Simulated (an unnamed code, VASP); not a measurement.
# Cross-check of SrCl2 (1T-SrCl2 monolayer) between VASP and the unnamed code, part 2 of 2

One calculation is typed for both programs; each brings its own data sets. How far apart do they land? Of the first pair: The structure shown is the start of the unnamed-code relaxation below; VASP solves that cell, so the two are compared at the walk's first step.

VASP 6.6.1 and the unnamed code.

So far: The structure; the unnamed code: relaxation, PBE with D3(BJ); VASP: single point, PBE with D3(BJ), start cell, pair 1.

## 3. VASP: single point, PBE with D3(BJ), start cell, pair 1 (continued)

Level of this step: PBE with D3(BJ); plane waves and PAW (Cl, Sr_sv) (VASP).

Numbers of over 12 decimals in the logs are rounded to 6 here.

From OUTCAR (step 3):

```text
ion  position               nearest neighbor table
   1  0.667  0.333  0.454-   3 2.89   3 2.89   3 2.89
   2  0.333  0.667  0.546-   3 2.89   3 2.89   3 2.89
   3  0.000  0.000  0.500-   1 2.89   1 2.89   2 2.89   2 2.89   1 2.89   2 2.89

  LATTYP: Found a hexagonal cell.
 ALAT       =     4.0080650000
 C/A-ratio  =     9.4736105827

 Subroutine GETGRP returns: Found 12 space group operations
 (whereof 12 operations were pure point group operations)

The static configuration has the point symmetry D_3d.

 Found     19 irreducible k-points:

   k-points           NKPTS =     19   k-points in BZ     NKDIM =     19   number of bands    NBANDS=     18

   dimension x,y,z NGX =    28 NGY =   28 NGZ =  250
   dimension x,y,z NGXF=    56 NGYF=   56 NGZF=  500

   ENCUT  =  400.0 eV  29.40 Ry    5.42 a.u.   6.54  6.54 61.92*2*pi/ulx,y,z

   NELECT =      24.0000    total number of electrons

 k-points in reciprocal lattice and weights: Automatic mesh
   0.00000000  0.00000000  0.00000000       0.007
   0.08333333  0.00000000  0.00000000       0.042
   0.16666667 -0.00000000  0.00000000       0.042
   0.25000000  0.00000000  0.00000000       0.042
   0.33333333 -0.00000000  0.00000000       0.042
   0.41666667  0.00000000  0.00000000       0.042
   0.50000000  0.00000000  0.00000000       0.021
   0.08333333  0.08333333  0.00000000       0.042
   0.16666667  0.08333333  0.00000000       0.083
[...]
0.33333333  0.25000000  0.00000000       0.083
   0.33333333  0.33333333  0.00000000       0.014

 dipolmoment           0.000000      0.000000      0.000005 electrons x Angstroem

 average (electrostatic) potential at core
       1 -99.9328       2 -99.9328       3 -45.4209

 E-fermi :  -4.4893

 k-point     1 :       0.0000    0.0000    0.0000
  band No.  band energies     occupation
    ...
      8      -7.6205      2.00000
      9      -7.6205      2.00000
     10      -7.5017      2.00000
     11      -7.0906      2.00000
     12      -7.0906      2.00000
     13      -1.3386      0.00000
     14      -0.4198      0.00000
     15      -0.2198      0.00000
     16      -0.2198      0.00000
     17       0.4267      0.00000
    ...

 k-point     2 :       0.0833    0.0000    0.0000
  band No.  band energies     occupation
    ...
      8      -7.7830      2.00000
      9      -7.6197      2.00000
     10      -7.3861      2.00000
     11      -7.2127      2.00000
     12      -7.1175      2.00000
     13      -1.2222      0.00000
     14      -0.4361      0.00000
     15      -0.2713      0.00000
     16      -0.1185      0.00000
     17       0.3961      0.00000
    ...

 k-point     3 :       0.1667   -0.0000    0.0000
  band No.  band energies     occupation
    ...
      8      -7.9775      2.00000
      9      -7.6220      2.00000
     10      -7.5152      2.00000
     11      -7.3189      2.00000
     12      -7.1850      2.00000
     13      -1.0379      0.00000
     14      -0.7053      0.00000
     15       0.0834      0.00000
     16       0.1776      0.00000
     17       0.4735      0.00000
    ...

 Edisp (eV)   -0.43972

  Total       1.69813     1.69813    -1.68889     0.00000     0.00000     0.00000
  in kB       5.15028     5.15028    -5.12225     0.00000     0.00000     0.00000
  external pressure =        1.73 kB  Pullay stress =        0.00 kB

  energy-cutoff  :      400.00
  volume of cell :      528.26
      direct lattice vectors                 reciprocal lattice vectors
     4.008065000  0.000000000  0.000000000     0.249496952  0.144047101  0.000000000
    -2.004032000  3.471086000  0.000000000     0.000000000  0.288094274  0.000000000
     0.000000000  0.000000000 37.970847000     0.000000000  0.000000000  0.026335994

 POSITION                                       TOTAL-FORCE (eV/Angst)
 -----------------------------------------------------------------------------------
      2.00403      1.15703     17.25000        -0.000000      0.000000      0.475535
      0.00000      2.31406     20.72085         0.000000     -0.000000     -0.475535
      0.00000      0.00000     18.98542         0.000000      0.000000      0.000000
 -----------------------------------------------------------------------------------
    total drift:                                0.000988     -0.000000      0.000624

  FREE ENERGIE OF THE ION-ELECTRON SYSTEM (eV)
  ---------------------------------------------------
  free  energy   TOTEN  =       -12.7150624139 eV

  energy  without entropy=      -12.7150624139  energy(sigma->0) =      -12.71506241

 vacuum level on the upper side and lower side of the slab         1.268         1.267

 total charge
# of ion       s       p       d       tot
------------------------------------------
    1        1.596   3.554   0.000   5.150
    2        1.596   3.554   0.000   5.150
    3        2.008   5.786   0.196   7.990
--------------------------------------------------
tot          5.200  12.895   0.196  18.291

[... 3 further parts left out ...]
```

## 4. Comparison

Known differences besides the potentials themselves: the unnamed code cuts the interaction across the vacuum, VASP repeats the sheet with a dipole correction (LDIPOL); the cutoff is 420 eV in the unnamed code and 400 eV in VASP. Total energies have different zeros and are not compared.

Forces (eV/Å; atoms numbered as in POSCAR):

| atom | unnamed code x, y, z | VASP x, y, z |
| --- | --- | --- |
| Cl1 | 0.000, 0.000, 0.501 | 0.000, 0.000, 0.476 |
| Cl2 | 0.000, 0.000, -0.501 | 0.000, 0.000, -0.476 |
| Sr3 | 0.000, 0.000, 0.000 | 0.000, 0.000, 0.000 |

The forces differ by 12 meV/Å r.m.s., which is 5.3 % of the r.m.s. force of 0.224 eV/Å (both taken over all components). Where the cell holds vacuum, a pressure given here is an average over it and none of the material.

## 5. The unnamed code: relaxation, PBE with D3(BJ)

This run makes the geometry at which the two programs are then compared.

The structure compared here is the end of the unnamed-code relaxation.

This is the run of step 2 again, met here at its other cell.

## 6. VASP: single point, PBE with D3(BJ), relaxed cell, pair 2

The same cell, functional, mesh and smearing now go to VASP, with its own data sets.

Input file INCAR:

```
SYSTEM = SrCl2
PREC = Accurate
ENCUT = 400
EDIFF = 1E-06
NELM = 120
ISMEAR = -1
SIGMA = 0.05
LREAL = .FALSE.
ALGO = Normal
GGA = PE
IVDW = 12
NBANDS = 18
LORBIT = 11
LWAVE = .FALSE.
LCHARG = .FALSE.
ISIF = 2
LDIPOL = .TRUE.
IDIPOL = 3
DIPOL = 0.5 0.5 0.5
LVHAR = .TRUE.
LASPH = .TRUE.
GGA_COMPAT = .FALSE.
EFERMI = MIDGAP
NELMDL = -8
```

Input file POSCAR:

```
SrCl2
1.0
    4.3991713498      0.0000000000      0.0000000000
   -2.1995856749      3.8097941446      0.0000000000
    0.0000000000      0.0000000000     37.9708469123
Cl Sr
2 1
Direct
    0.6666666667      0.3333333333      0.4627661999
    0.3333333333      0.6666666667      0.5372338001
    0.0000000000      0.0000000000      0.5000000000
```

Input file KPOINTS:

```
Automatic mesh
0
Gamma
12 12 1
0 0 0
```

Potentials, in the order of the species: Cl and Sr_sv (PBE family, release 64).

The run is started by

```console
$ mpirun -np 1 vasp_std
```

The program printed:

```text
[... set-up lines as in an earlier step ...]
 entering main loop
       N       E                     dE             d eps       ncg     rms          rms(c)
DAV:   1     0.154793760405E+03    0.15479E+03   -0.77760E+03   948   0.710E+02
DAV:   2     0.174251671211E+02   -0.13737E+03   -0.13246E+03   980   0.157E+02
DAV:   3    -0.116565528810E+02   -0.29082E+02   -0.29040E+02   940   0.715E+01
DAV:   4    -0.130209529549E+02   -0.13644E+01   -0.13630E+01  1160   0.162E+01
[...]
DAV:  24    -0.126294219572E+02   -0.43058E-05   -0.67366E-08   718   0.795E-04    0.279E-04
DAV:  25    -0.126294235927E+02   -0.16355E-05   -0.16829E-08   772   0.462E-04    0.175E-04
DAV:  26    -0.126294245462E+02   -0.95350E-06   -0.50870E-09   774   0.265E-04
   1 F= -.13011759E+02 E0= -.13011759E+02  d E =0.000000E+00
```

Parts of OUTCAR (step 6):

```text
 Edisp (eV)   -0.38233

  Total       0.06612     0.06612     0.02701     0.00000     0.00000     0.00000
  in kB       0.16646     0.16646     0.06800     0.00000     0.00000     0.00000
  external pressure =        0.13 kB  Pullay stress =        0.00 kB

 POSITION                                       TOTAL-FORCE (eV/Angst)
 -----------------------------------------------------------------------------------
      2.19959      1.26993     17.57162         0.000000     -0.000000     -0.022578
     -0.00000      2.53986     20.39922        -0.000000      0.000000      0.022578
      0.00000      0.00000     18.98542         0.000000      0.000000      0.000000
 -----------------------------------------------------------------------------------
    total drift:                               -0.000000      0.000000     -0.000000

  FREE ENERGIE OF THE ION-ELECTRON SYSTEM (eV)
  ---------------------------------------------------
  free  energy   TOTEN  =       -13.0117594289 eV

  energy  without entropy=      -13.0117594289  energy(sigma->0) =      -13.01175943

[... 1 part as in an earlier step ...]

[... 2 further parts left out ...]
[key lines of the parts left out:]
E-fermi :  -4.0553
```

## 7. Comparison

Compared:

| quantity | unnamed code | VASP | difference |
| --- | --- | --- | --- |
| gap on the k mesh (eV) | 5.860 | 5.854 | +0.006 |

The largest component of a force difference here is 21 meV/Å. A gap on the mesh is an upper bound, since the band edges may lie between its points. Where the cell holds vacuum, a pressure given here is an average over it and none of the material.

## 8. Outcome

```yaml
r_m_s_force_difference_single_point_pbe_with_d3_bj_start_cell_pair_1: 5.3 % of the r.m.s. force
difference_in_gap_on_the_k_mesh_single_point_pbe_with_d3_bj_relaxed_cell_pair_2: 0.0059 eV
r_m_s_force_difference_single_point_pbe_with_d3_bj_relaxed_cell_pair_2: 9.9 meV/Å
```

What this shows: The r.m.s. force difference is 5.3 % of the r.m.s. force (single point, PBE with D3(BJ), start cell, pair 1), beyond the 3 % picked in this series as the mark of a large difference. Such differences can come from data sets, numerical settings and the points named under the comparisons, not from the functional's error against experiment.

[Lines on the potential files, build, host, timing and source positions are cut from VASP's logs without a mark.]

[Logs are printed without paths, hosts, clocks, repeated set-up lines and the standing remarks that a program may print on its own settings, such as how far it seeks lower states.]

[Hosts, paths, dates, database ids (printed as entryN), source tags and the programs' standing remarks are cut or masked in the printed files.]

[VASP runs that did not converge can be left out without a line of their own.]
